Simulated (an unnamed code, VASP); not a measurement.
# TiGe in two plane-wave programs

Aim: how closely do two programs agree when they are given the same cell, functional and k mesh? The cell is generated by rule, not measured, and may not be a known phase. The cell is taken from a series of runs on this material, whose earlier steps may have relaxed, scaled, displaced or heated it; both programs get it as it stands. Other levels of theory on this material are compared in a session of their own.

Method: plane waves, with VASP 6.6.1 beside it; PBE, in the unnamed code.

The structure was built from a prototype and need not be the compound's stable phase.

### 1. Set-up

Symmetry: F-43m, No. 216, cubic system. Conventional cell: a = 5.846 Å, b = 5.846 Å, c = 5.846 Å, α = 90.00°, β = 90.00°, γ = 90.00°. Nearest to Ti lie 4 Ge at 2.53 Å. Nearest to Ge lie 4 Ti at 2.53 Å. Farther neighbours are not listed.

Coordinates:

```cif
data_structure
_symmetry_space_group_name_H-M 'P 1'
_symmetry_Int_Tables_number 1
_cell_length_a 4.1338
_cell_length_b 4.1338
_cell_length_c 4.1338
_cell_angle_alpha 60.000
_cell_angle_beta 60.000
_cell_angle_gamma 60.000
_cell_volume 49.95
loop_
_atom_site_label
_atom_site_type_symbol
_atom_site_fract_x
_atom_site_fract_y
_atom_site_fract_z
_atom_site_occupancy
Ti1 Ti 0.00000 0.00000 0.00000 1
Ge2 Ge 0.25000 0.25000 0.25000 1
```

### 2. The unnamed code: zone-centre phonons, PBE

The unnamed code runs on its default PAW (the set named soft_2) files.

Second derivatives magnify differences that forces hide, and they need a tight electronic threshold.

input.yaml

```yaml
crystal:
  lattice:
    - [0.0, 2.9230550389, 2.9230550389]
    - [2.9230550389, 0.0, 2.9230550389]
    - [2.9230550389, 2.9230550389, 0.0]
  atoms:
    - { symbol: Ti, position: [0.0, 0.0, 0.0] }
    - { symbol: Ge, position: [0.25, 0.25, 0.25] }
kpoints:
  mp_grid: { grid: [12, 12, 12] }
hamiltonian:
  xc: pbe
scf:
  occupations: { method: gaussian, width: 0.01 }
output:
  eigenvalues: true
phonons:
  method: dfpt
```

Run with:

```sh
$ dft run input.yaml --threads 4 --pin off --max-ram 7168MiB --backend cpu --events-out ev --progress --plain --runs-dir out
```

Numbers of over 12 decimals in the logs are rounded to 6 here.

The log of the run:

```text
zone centre: on kpoints.mp_grid the ground state, and the responses unless they are solved on pairs of k-points, stand on 163 of the mesh's 1728 k-points, reduced under 8 symmetry operations, with k and −k counted as one. Each operation leaves every solved displacement unchanged or reverses it
Engine: dft, aarch64-unknown-linux-gnu
Pseudopotentials: kind: paw
Pseudopotential: Ti, paw, valence charge 12, recommended cutoff 420 eV (normal), Ti.paw
Pseudopotential: Ge, paw, valence charge 14, recommended cutoff 420 eV (normal), Ge.paw
Functional definition: PBE
  parameter kappa = 0.804
  parameter beta = 0.066725
  exchange = pbe_x(kappa = kappa, mu = beta*pi^2/3)
  correlation = pbe_c(beta = beta)
Crystal: 2 atoms, lattice volume = 49.951 Å³
Basis set: ecut = 420 eV, 941 PW (Γ), exchange–correlation on 60×60×60 points (8 copies of the dense FFT grid, shifted against one another)
Bands: 17, of which v1, the nominal top of the filled ones, is band 13 counted from 1 (12 counted from 0)
Symmetry: 24 space group operations
k-points: 163 of 1728 (irreducible under 8 space group operations, time reversal used)
Non-local potential: Ti, projectors of the file, l = 0: 3, l = 1: 2, l = 2: 3, l = 3: 1
Non-local potential: Ge, projectors of the file, l = 0: 2, l = 1: 2, l = 2: 3, l = 3: 1
PAW form: soft (Blöchl's): semilocal exchange-correlation on the pseudo side does not see the compensation charge
PAW one-centre angular grid: Ti, 590 points (default); XC on 64 Gauss nodes
PAW one-centre angular grid: Ge, 590 points (default); XC on 64 Gauss nodes
Initial density: superposition of atomic densities (neutral atoms: chi_scale 0, normalization atom), corrected by the library's trained network
Initial wavefunctions: pseudopotential atomic-orbital guess
Functional: x = pbe(κ = 0.804, μ = 0.219515), c = pbe(β = 0.066725)
SCF iter   1: F=—  HF=-6793.814277 eV  |F-HF|=—  |Δ(HF+E_count)|=         —  Δρ=6.07e-3  dr2=2.91e-2  ethr=1.77e-3  ⟨swp⟩=5.5  Hψ=12098  notcnv=0
preconditioner: auto → none  [insulator: Δε(μ)=0.290 eV  Ē_g=4.547 eV  σ=0.010 eV  W_gap=1.00  n_scr=14 (ndim 8)  ℏωp=14.9 eV  f_vac=0.002  D(μ)=0.00/eV (n_scr^D=0)  ε∞_Penn≈11.7]
SCF iter   2: F=—  HF=-6793.810745 eV  |F-HF|=—  |Δ(HF+E_count)|=   3.53e-3  Δρ=2.15e-3  dr2=2.56e-3  ethr=1.12e-4  ⟨swp⟩=2.0  Hψ=4720  notcnv=0
SCF iter   3: F=—  HF=-6793.810796 eV  |F-HF|=—  |Δ(HF+E_count)|=   5.18e-5  Δρ=4.80e-4  dr2=5.45e-5  ethr=9.83e-6  ⟨swp⟩=2.7  Hψ=4607  notcnv=0
SCF iter   4: F=—  HF=-6793.810802 eV  |F-HF|=—  |Δ(HF+E_count)|=   5.28e-6  Δρ=1.60e-4  dr2=6.70e-6  ethr=2.10e-7  ⟨swp⟩=2.0  Hψ=4238  notcnv=0
SCF iter   5: F=—  HF=-6793.810805 eV  |F-HF|=—  |Δ(HF+E_count)|=   3.26e-6  Δρ=1.54e-5  dr2=5.38e-8  ethr=2.58e-8  ⟨swp⟩=2.0  Hψ=4238  notcnv=0
SCF iter   6: F=—  HF=-6793.810804 eV  |F-HF|=—  |Δ(HF+E_count)|=   1.28e-6  Δρ=3.09e-6  dr2=2.45e-9  ethr=2.07e-10  ⟨swp⟩=2.0  Hψ=4727  notcnv=0
SCF iter   7: F=—  HF=-6793.810804 eV  |F-HF|=—  |Δ(HF+E_count)|=   5.12e-9  Δρ=3.90e-7  dr2=7.93e-11  ethr=9.44e-12  ⟨swp⟩=3.0  Hψ=4890  notcnv=0
SCF iter   8: F=-6793.810804 eV  HF=-6793.810804 eV  |F-HF|=3.64e-12  |Δ(HF+E_count)|=  1.82e-12  Δρ=1.06e-7  dr2=5.70e-12  ethr=1.00e-12  ⟨swp⟩=5.1  Hψ=10455  notcnv=0
SCF 1 converged in 8 iterations: F = -6793.810804 eV  dr2 = 5.70e-12
  greatest PAW one-centre occupation: 0.999 electrons in one spin orbital (limit 2), on the Ti atom at site 0 (counted from 0), in its partial waves of l = 0
DFPT response loops at Γ: preconditioner auto → none (the input reference at scf.mixing.eps_inf says where Resta's filter doesn't serve); β = 0.50; Broyden in place of MSR1
SCF converged after 8 iterations
Free energy (F): -6793.810804 eV
Harris-Foulkes:  -6793.810804 eV  (|F-HF|=3.64e-12)
Internal energy: -6793.810804 eV  (E = F + TS)
E sigma→0 (E₀):  -6793.810804 eV
Fermi energy:    7.151807 eV
--- Per-component energies (eV) ---
  E_band       = -381.518906
  E_kinetic    = 381.739161
  E_local      = -3701.641739  (includes V_loc(G=0)·N_el)
  E_nonlocal   = 426.752357
  E_hartree    = 1589.182975
  E_xc         = -171.844655
  E_vxc        = -184.829133  (∫ρ·V_xc dr)
  E_paw        = -3066.337700  (= ΣΔE_a)
  E_vpaw       = -481.905898  (= ΣTr[D̂ρ^β])
  E_aug_tail   = 0.000431  (compensation charges beyond the density's cutoff)
  E_ewald      = -2251.661634
  E_smearing   = -0.000000  (= −TS)
  E_closure    = 0.000000  (closes the sum)
  Σ components = -6793.810804   (vs F -6793.810804, Δ=0.00e0)
--- Band table (eV; the first three rows and the last of 163) ---
  k-point 0: bands = [... 9 lower, -1.5469, 6.0925, 6.0925, 6.0925, 8.1286, 8.1286, 11.8806, 13.1769]
  k-point 1: bands = [... 9 lower, -1.4798, 5.9774, 6.1186, 6.1186, 8.1125, 8.1125, 11.7685, 12.9422]
  k-point 2: bands = [... 9 lower, -1.2874, 5.6789, 6.1863, 6.1863, 8.0835, 8.0835, 11.0716, 12.6197]
  k-point 162: bands = [... 9 lower, 0.1558, 5.2359, 5.7168, 6.8769, 7.2869, 8.1278, 8.5806, 9.0601]
--- Phonons (Γ-DFPT): 2 representative perturbations + reference, on 163 of 1728 k-points (Σ response iterations 6) ---
  k mesh reduced under 8 symmetry operations, with k and −k counted as one. Each operation leaves every solved displacement unchanged or reverses it
  ASR residual: 3.951e-5 → 0.000e0 eV/Å²; symmetrization residual: 5.529e-6 eV/Å²
  ASR residual per site (eV/Å²): 3.95e-5 8.36e-6
  Γ frequencies (cm⁻¹): 0.00 0.00 0.00 243.07 243.07 243.07
  non-analytic LO–TO correction: not included (Born effective charges unavailable; polar crystals: no LO–TO splitting at Γ)
```

The job ended after 23 s (4 threads of Arm Neoverse N1, shared host).

In the SCF lines HF is the Harris–Foulkes energy and dr2 the Hartree energy of the density residual, in eV; the loop may stop once dr2 is under the threshold and the program's other checks hold. Hψ counts applications of the Hamiltonian.

### 3. VASP: zone-centre phonons, PBE

The same cell, functional, mesh and smearing now go to VASP, with its own data sets.

Lines of VASP's logs that name or quote its potential files are left out.

INCAR

```
SYSTEM = TiGe
PREC = Accurate
ENCUT = 500
EDIFF = 1E-08
NELM = 120
ISMEAR = 0
SIGMA = 0.01
LREAL = .FALSE.
ALGO = Normal
GGA = PE
NBANDS = 19
LASPH = .TRUE.
LORBIT = 11
LWAVE = .FALSE.
LCHARG = .FALSE.
ISIF = 2
IBRION = 8
GGA_COMPAT = .FALSE.
EFERMI = MIDGAP
KPAR = 2
```

POSCAR

```
TiGe
1.0
    0.0000000000      2.9230550389      2.9230550389
    2.9230550389      0.0000000000      2.9230550389
    2.9230550389      2.9230550389      0.0000000000
Ti Ge
1 1
Direct
    0.0000000000      0.0000000000      0.0000000000
    0.2500000000      0.2500000000      0.2500000000
```

KPOINTS

```
Automatic mesh
0
Gamma
12 12 12
0 0 0
```

PAW data sets: Ti_sv and Ge_d (PBE family, release 64).

Run with:

```sh
$ mpirun -np 2 vasp_std
```

The log of the run:

```text
[banner, memory and clock lines left out]
running    2 mpi-ranks, on    1 nodes
 distrk:  each k-point on    1 cores,    2 groups
 distr:  one band on    1 cores,    1 groups

 POSCAR found type information on POSCAR TiGe
 POSCAR found :  2 types and       2 ions
 LDA part: xc-table for (Slater+PW92), standard interpolation
 POSCAR, INCAR and KPOINTS ok, starting setup
 FFT: planning ... GRIDC
 FFT: planning ... GRID_SOFT
 FFT: planning ... GRID
 WAVECAR not read
 entering main loop
       N       E                     dE             d eps       ncg     rms          rms(c)
DAV:   1     0.223995376313E+03    0.22400E+03   -0.13518E+04  2897   0.280E+03
DAV:   2     0.140416855629E+02   -0.20995E+03   -0.20595E+03  2742   0.579E+02
DAV:   3    -0.126204411894E+02   -0.26662E+02   -0.26171E+02  3171   0.152E+02
DAV:   4    -0.143256578772E+02   -0.17052E+01   -0.17011E+01  4167   0.357E+01
DAV:   5    -0.143597780389E+02   -0.34120E-01   -0.34117E-01  3288   0.448E+00    0.103E+01
DAV:   6    -0.121720452844E+02    0.21877E+01   -0.19473E+01  3259   0.373E+01    0.744E+00
DAV:   7    -0.115778281004E+02    0.59422E+00   -0.73021E+00  3106   0.221E+01    0.277E+00
DAV:   8    -0.115256335332E+02    0.52195E-01   -0.70985E-01  2944   0.740E+00    0.134E+00
DAV:   9    -0.115173187933E+02    0.83147E-02   -0.73841E-02  3261   0.264E+00    0.638E-01
DAV:  10    -0.115117428869E+02    0.55759E-02   -0.36683E-02  3167   0.151E+00    0.138E-01
DAV:  11    -0.115114630567E+02    0.27983E-03   -0.28773E-03  3027   0.586E-01    0.522E-02
DAV:  12    -0.115114723246E+02   -0.92679E-05   -0.16121E-04  3258   0.113E-01    0.190E-02
DAV:  13    -0.115114646738E+02    0.76508E-05   -0.38333E-05  3145   0.579E-02    0.254E-03
DAV:  14    -0.115114651240E+02   -0.45016E-06   -0.16673E-06  3332   0.126E-02    0.220E-03
DAV:  15    -0.115114650879E+02    0.36080E-07   -0.45893E-08  3325   0.180E-03    0.742E-04
DAV:  16    -0.115114650975E+02   -0.96434E-08   -0.18212E-08  2396   0.144E-03
   1 F= -.11511465E+02 E0= -.11511465E+02  d E =-.478216E-70
 Linear response reoptimize wavefunctions to high precision
DAV:   1    -0.115114650857E+02    0.11786E-07   -0.49003E-09  2769   0.597E-04
DAV:   2    -0.115114650858E+02   -0.40018E-10   -0.40410E-10  1407   0.203E-04
 Linear response DOF=           2
 Linear response progress:
  Degree of freedom:   1/  2
       N       E                     dE             d eps       ncg     rms          rms(c)
RMM:   1    -0.683487274590E+00   -0.68349E+00    0.26227E+01 11160   0.120E+02
RMM:   2    -0.644544459299E+00    0.38943E-01   -0.48712E-01 20877   0.567E+00    0.258E-01
RMM:   3    -0.643649441123E+00    0.89502E-03   -0.36142E-02 22150   0.175E+00    0.123E-01
RMM:   4    -0.644235278317E+00   -0.58584E-03   -0.14200E-02 26139   0.719E-01    0.417E-02
RMM:   5    -0.645468690374E+00   -0.12334E-02   -0.15202E-03 26288   0.195E-01    0.295E-02
RMM:   6    -0.646730920117E+00   -0.12622E-02   -0.70033E-04 25407   0.112E-01    0.797E-03
RMM:   7    -0.646929589573E+00   -0.19867E-03   -0.14233E-04 27331   0.527E-02    0.310E-03
RMM:   8    -0.646968564176E+00   -0.38975E-04   -0.35102E-05 27874   0.259E-02    0.248E-03
RMM:   9    -0.647000257585E+00   -0.31693E-04   -0.11569E-05 28431   0.142E-02    0.193E-03
RMM:  10    -0.647060503157E+00   -0.60246E-04   -0.36200E-06 28190   0.738E-03    0.452E-04
RMM:  11    -0.647075368649E+00   -0.14865E-04   -0.15317E-06 28957   0.432E-03    0.107E-04
RMM:  12    -0.647074995782E+00    0.37287E-06   -0.92389E-07 28740   0.237E-03    0.769E-05
RMM:  13    -0.647075713941E+00   -0.71816E-06   -0.86109E-07 29265   0.161E-03    0.628E-05
RMM:  14    -0.647078832220E+00   -0.31183E-05   -0.22681E-07 27873   0.105E-03    0.220E-05
RMM:  15    -0.647078133863E+00    0.69836E-06   -0.54335E-07 28986   0.745E-04    0.160E-05
RMM:  16    -0.647078491780E+00   -0.35792E-06   -0.26607E-07 29059   0.531E-04    0.109E-05
RMM:  17    -0.647078395672E+00    0.96108E-07   -0.43364E-07 29268   0.405E-04    0.237E-05
RMM:  18    -0.647078554411E+00   -0.15874E-06   -0.22560E-07 28775   0.308E-04    0.183E-05
RMM:  19    -0.647078470278E+00    0.84133E-07   -0.21360E-07 29201   0.247E-04    0.203E-05
RMM:  20    -0.647078478145E+00   -0.78673E-08   -0.19048E-07 28909   0.200E-04    0.207E-05
 first order change of Fermi-energy  -0.33436E+00
 force on displaced ion       1 direction 1 :  -6.317  -0.000  -0.000
 Linear response progress:
  Degree of freedom:   2/  2
       N       E                     dE             d eps       ncg     rms          rms(c)
RMM:   1    -0.187657468343E+00   -0.18766E+00    0.10374E+01 13285   0.576E+01
RMM:   2    -0.197011207580E+00   -0.93537E-02   -0.15609E-02 21525   0.101E+00    0.119E-01
RMM:   3    -0.197376507534E+00   -0.36530E-03   -0.17184E-03 23558   0.341E-01    0.606E-02
RMM:   4    -0.197880059020E+00   -0.50355E-03   -0.28417E-04 25086   0.135E-01    0.144E-02
RMM:   5    -0.197925136006E+00   -0.45077E-04   -0.66024E-05 26722   0.470E-02    0.395E-03
RMM:   6    -0.197947877640E+00   -0.22742E-04   -0.16089E-05 26567   0.208E-02    0.232E-03
RMM:   7    -0.197948655276E+00   -0.77764E-06   -0.69526E-06 27508   0.112E-02    0.152E-03
RMM:   8    -0.197942286355E+00    0.63689E-05   -0.24063E-06 27317   0.660E-03    0.308E-04
RMM:   9    -0.197942804094E+00   -0.51774E-06   -0.80854E-07 28003   0.390E-03    0.228E-04
RMM:  10    -0.197942225881E+00    0.57821E-06   -0.23645E-07 28400   0.229E-03    0.100E-04
RMM:  11    -0.197942095385E+00    0.13050E-06   -0.50954E-07 29035   0.140E-03    0.643E-05
RMM:  12    -0.197942193843E+00   -0.98458E-07   -0.54713E-07 28412   0.890E-04    0.332E-05
RMM:  13    -0.197942231959E+00   -0.38116E-07   -0.36733E-07 28778   0.589E-04    0.162E-05
RMM:  14    -0.197942261094E+00   -0.29135E-07   -0.36729E-07 29044   0.393E-04    0.656E-06
RMM:  15    -0.197942300499E+00   -0.39405E-07   -0.23264E-07 28880   0.267E-04    0.276E-06
RMM:  16    -0.197942299306E+00    0.11932E-08   -0.17499E-07 28853   0.184E-04    0.283E-06
RMM:  17    -0.197942299945E+00   -0.63901E-09   -0.12716E-07 28398   0.128E-04    0.341E-06
RMM:  18    -0.197942288359E+00    0.11586E-07   -0.10014E-07 27997   0.922E-05    0.121E-05
RMM:  19    -0.197942291597E+00   -0.32380E-08   -0.68809E-08 27986   0.669E-05    0.584E-06
 first order change of Fermi-energy   0.33468E+00
 force on displaced ion       2 direction 1 :  -6.288   0.000   0.000
 Linear response finished
```

Parts of OUTCAR (step 3):

```text
ion  position               nearest neighbor table
   1  0.000  0.000  0.000-   2 2.53   2 2.53   2 2.53   2 2.53
   2  0.250  0.250  0.250-   1 2.53   1 2.53   1 2.53   1 2.53

  LATTYP: Found a face centered cubic cell.
 ALAT       =     5.8461100778

 Subroutine GETGRP returns: Found 24 space group operations
 (whereof 24 operations were pure point group operations)

The static configuration has the point symmetry T_d .

 Found     72 irreducible k-points:

   k-points           NKPTS =     72   k-points in BZ     NKDIM =     72   number of bands    NBANDS=     19

   dimension x,y,z NGX =    30 NGY =   30 NGZ =   30
   dimension x,y,z NGXF=    60 NGYF=   60 NGZF=   60

   ENCUT  =  500.0 eV  36.75 Ry    6.06 a.u.   7.54  7.54  7.54*2*pi/ulx,y,z

   NELECT =      26.0000    total number of electrons

 k-points in reciprocal lattice and weights: Automatic mesh
   0.00000000  0.00000000  0.00000000       0.001
   0.08333333  0.00000000  0.00000000       0.005
   0.16666667  0.00000000  0.00000000       0.005
   0.25000000  0.00000000  0.00000000       0.005
   0.33333333  0.00000000  0.00000000       0.005
   0.41666667  0.00000000  0.00000000       0.005
   0.50000000  0.00000000  0.00000000       0.002
   0.08333333  0.08333333  0.00000000       0.003
   0.16666667  0.08333333  0.00000000       0.014
[...]
-0.33333333  0.50000000  0.16666667       0.007
  -0.25000000  0.50000000  0.25000000       0.003

 average (electrostatic) potential at core
       1 -77.4287       2 -73.9077

  Total       -0.0041524     -0.0041524     -0.0041524     -0.0000000      0.0000000      0.0000000
  in kB       -0.1331902     -0.1331902     -0.1331902     -0.0000000      0.0000000      0.0000000
  external PRESSURE =      -0.1331902 kB  Pullay stress =       0.0000000 kB

  energy-cutoff  :      500.00
  volume of cell :       49.95
      direct lattice vectors                 reciprocal lattice vectors
     0.000000000  2.923055039  2.923055039    -0.171053912  0.171053912  0.171053912
     2.923055039  0.000000000  2.923055039     0.171053912 -0.171053912  0.171053912
     2.923055039  2.923055039  0.000000000     0.171053912  0.171053912 -0.171053912

 POSITION                                       TOTAL-FORCE (eV/Angst)
 -----------------------------------------------------------------------------------
      0.00000      0.00000      0.00000        -0.000000     -0.000000     -0.000000
      1.46153      1.46153      1.46153         0.000000      0.000000      0.000000
 -----------------------------------------------------------------------------------
    total drift:                               -0.000000     -0.000000     -0.000000

 Eigenvectors and eigenvalues of the dynamical matrix
 ----------------------------------------------------

   1 f  =    7.308245 THz    45.919059 2PiTHz  243.776818 cm-1    30.224460 meV
             X         Y         Z           dx          dy          dz
      0.000000  0.000000  0.000000     0.000000   -0.000000    0.776982
      1.461528  1.461528  1.461528     0.000000    0.000000   -0.629522

   2 f  =    7.308245 THz    45.919059 2PiTHz  243.776818 cm-1    30.224460 meV
             X         Y         Z           dx          dy          dz
      0.000000  0.000000  0.000000    -0.776982    0.000000    0.000000
      1.461528  1.461528  1.461528     0.629522    0.000000    0.000000

   3 f  =    7.308245 THz    45.919059 2PiTHz  243.776818 cm-1    30.224460 meV
             X         Y         Z           dx          dy          dz
      0.000000  0.000000  0.000000     0.000000   -0.776982   -0.000000
      1.461528  1.461528  1.461528     0.000000    0.629522    0.000000

   4 f/i=    0.008058 THz     0.050631 2PiTHz    0.268791 cm-1     0.033326 meV
             X         Y         Z           dx          dy          dz
      0.000000  0.000000  0.000000     0.000000    0.482681   -0.404126
      1.461528  1.461528  1.461528     0.000000    0.595744   -0.498789

   5 f/i=    0.008058 THz     0.050631 2PiTHz    0.268791 cm-1     0.033326 meV
             X         Y         Z           dx          dy          dz
      0.000000  0.000000  0.000000    -0.629522    0.000000    0.000000
      1.461528  1.461528  1.461528    -0.776982    0.000000    0.000000

   6 f/i=    0.008058 THz     0.050631 2PiTHz    0.268791 cm-1     0.033326 meV
             X         Y         Z           dx          dy          dz
      0.000000  0.000000  0.000000     0.000000   -0.404126   -0.482681
      1.461528  1.461528  1.461528     0.000000   -0.498789   -0.595744

 ELASTIC MODULI CONTR FROM IONIC RELAXATION (kBar)
 Direction    XX          YY          ZZ          XY          YZ          ZX
 --------------------------------------------------------------------------------
 XX          -0.0000     -0.0000     -0.0000      0.0000      0.0000     -0.0000
 YY          -0.0000     -0.0000     -0.0000      0.0000      0.0000     -0.0000
 ZZ          -0.0000     -0.0000     -0.0000     -0.0000      0.0000     -0.0000
 XY           0.0000      0.0000     -0.0000   -588.2887     -0.0000     -0.0000
 YZ           0.0000      0.0000      0.0000     -0.0000   -588.2887      0.0000
 ZX          -0.0000     -0.0000     -0.0000     -0.0000      0.0000   -588.2887
 --------------------------------------------------------------------------------
```

### 4. Side by side

Known differences besides the potentials themselves: the cutoff is 420 eV in the unnamed code and 500 eV in VASP. Total energies have different zeros and are not compared.

The two programs side by side:

```tsv
quantity	unnamed code	VASP	difference
optical mode 1 to 3 (cm⁻¹)	243.1	243.8	-0.29 %
```

Modes are paired by rising frequency, not by their patterns, so a pair may set unlike modes beside each other; they are those without the splitting of longitudinal modes.

### 5. Summary of results

```json
{
  "r.m.s. difference of the optical zone-centre modes, each program's sorted by frequency (zone-centre phonons, PBE)": "0.71 cm⁻¹"
}
```

In words: The r.m.s. difference of the optical zone-centre modes, each program's sorted by frequency is 0.71 cm⁻¹ (zone-centre phonons, PBE). 4 further pairs of this series are not shown here. How closely two codes agree says nothing of how well the functional describes the real material.

[Lines on the potential files, build, host, timing and source positions are cut from VASP's logs without a mark.]

[Logs are printed without paths, hosts, clocks, repeated set-up lines and the standing remarks that a program may print on its own settings, such as how far it seeks lower states.]

[Hosts, paths, dates, database ids (printed as entryN), source tags and the programs' standing remarks are cut or masked in the printed files.]

[VASP runs that did not converge can be left out without a line of their own.]
